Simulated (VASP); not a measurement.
These are PBEsol GGA, VASP's PBE PAW potentials (set 64) (plane waves; VASP 6.6.1) values and carry that method's errors.

The input files of a VASP run:

File POSCAR:
```
C2Si6
1
    0.0146732020     5.0449499548     4.8450479110
    5.0449499548     0.0146732020     4.8450479110
    2.5298115783     2.5298115783    -0.0000000000
Si C
6 2
Direct
  0.9929027853   0.9929027853   0.0141944294
  0.1320972147   0.1320972147   0.2358055706
  0.9547313036   0.5222883930   0.0229803035
  0.1702686964   0.6027116070   0.2270196965
  0.5222883930   0.9547313036   0.0229803035
  0.6027116070   0.1702686964   0.2270196965
  0.5108912367   0.5108912367   0.9782175264
  0.6141087633   0.6141087633   0.2717824736
```

KPOINTS:
```
k-points along high-symmetry lines
8
Line-mode
Reciprocal
  0.000000   0.000000   0.000000 ! GAMMA
 -0.500000  -0.500000   0.000000 ! Y

 -0.500000  -0.500000   0.000000 ! Y
 -0.625000  -0.375000   0.000000 ! C_0

 -0.375000   0.375000   0.000000 ! SIGMA_0
  0.000000   0.000000   0.000000 ! GAMMA

  0.000000   0.000000   0.000000 ! GAMMA
  0.500000   0.500000   0.500000 ! Z

  0.500000   0.500000   0.500000 ! Z
  0.125000   0.875000   0.500000 ! A_0

 -0.125000   0.125000   0.500000 ! E_0
  0.000000   0.000000   0.500000 ! T

  0.000000   0.000000   0.500000 ! T
 -0.500000  -0.500000   0.000000 ! Y

  0.000000   0.000000   0.000000 ! GAMMA
 -0.500000   0.000000   0.000000 ! S

 -0.500000   0.000000   0.000000 ! S
  0.000000   0.500000   0.500000 ! R

  0.000000   0.500000   0.500000 ! R
  0.500000   0.500000   0.500000 ! Z

  0.500000   0.500000   0.500000 ! Z
  0.000000   0.000000   0.500000 ! T
```

**INCAR**
```
# general
SYSTEM=C2Si6
PREC  =Accurate
ENCUT =520
LREAL =.False.
LASPH =.True.
ICHARG=11

# electronic loop
EDIFF =1E-7
NELM  =100
ALGO  =Normal

# smearing
ISMEAR=0
SIGMA =0.05

# functional
GGA   =PS

# output
LWAVE =.False.
LCHARG=.False.
LORBIT=11
```

POTCAR, in this order: Si C (PBE.64 set). Program: vasp_std. Read from the step before: CHGCAR.

Output

### OSZICAR
```
       N       E                     dE             d eps       ncg     rms          rms(c)
DAV:   1     0.800877516417E+02    0.80088E+02   -0.13094E+04  3696   0.128E+03
DAV:   2    -0.382499915939E+02   -0.11834E+03   -0.11157E+03  4729   0.186E+02
DAV:   3    -0.464637046693E+02   -0.82137E+01   -0.78616E+01  4913   0.444E+01
DAV:   4    -0.466788180771E+02   -0.21511E+00   -0.21317E+00  4735   0.779E+00
DAV:   5    -0.466849773735E+02   -0.61593E-02   -0.61533E-02  4829   0.124E+00
DAV:   6    -0.466851374019E+02   -0.16003E-03   -0.15997E-03  4965   0.203E-01
DAV:   7    -0.466851419741E+02   -0.45722E-05   -0.45718E-05  4886   0.309E-02
DAV:   8    -0.466851420977E+02   -0.12358E-06   -0.12402E-06  4628   0.498E-03
DAV:   9    -0.466851421019E+02   -0.42619E-08   -0.35257E-08  3273   0.886E-04
   1 F= -.46685142E+02 E0= -.46683098E+02  d E =-.408787E-02
```

File OUTCAR:
```
 val. band max:        6.8653136859   @ k =  -0.1607   0.1607   0.0000

 cond. band min:       6.8738514705   @ k =  -0.5000  -0.5000   0.0000



 k-point     1 :       0.0000    0.0000    0.0000
  band No.  band energies     occupation
      1      -7.3253      2.00000
      2      -4.4207      2.00000
      3      -3.6007      2.00000
      4      -3.0709      2.00000
      5      -1.2653      2.00000
      6      -1.1442      2.00000
      7      -0.6490      2.00000
      8       2.7009      2.00000
      9       3.0759      2.00000
     10       4.2311      2.00000
     11       4.6114      2.00000
     12       5.0966      2.00000
     13       5.3600      2.00000
     14       6.5336      2.00000
     15       7.2607      0.00000
     16       7.2918      0.00000
     17       7.7040      0.00000
     18       7.7241      0.00000
     19       7.9544      0.00000
     20       8.7203      0.00000
     21       9.0798      0.00000

 k-point     2 :      -0.0714   -0.0714    0.0000
  band No.  band energies     occupation
      1      -7.3056      2.00000
      2      -4.4895      2.00000
      3      -3.5641      2.00000
      4      -3.1251      2.00000
      5      -1.4277      2.00000
      6      -1.1627      2.00000
      7      -0.2639      2.00000
      8       2.7132      2.00000
      9       3.0924      2.00000
     10       4.0765      2.00000
     11       4.5479      2.00000
     12       5.0922      2.00000
     13       5.4558      2.00000
     14       6.5177      2.00000
     15       7.1324      0.00000
     16       7.3151      0.00000
     17       7.5450      0.00000
     18       7.7050      0.00000
     19       7.8454      0.00000
     20       8.8681      0.00000
     21       9.0368      0.00000

 k-point     3 :      -0.1429   -0.1429    0.0000
  band No.  band energies     occupation
      1      -7.2478      2.00000
      2      -4.6483      2.00000
      3      -3.5309      2.00000
      4      -3.2557      2.00000
...
```

The bands are those of a metal: with 32 electrons, only 14 bands are filled at Γ, while band 17 is partly filled at Y. The "val. band max" and "cond. band min" lines therefore don't mark a band gap.

The density is held fixed in this step, so its total energy and stress have no physical meaning.

The structure was generated: C2Si6 was put into an ordered model structure (Cmcm), which need not be its known phase. It was relaxed first.
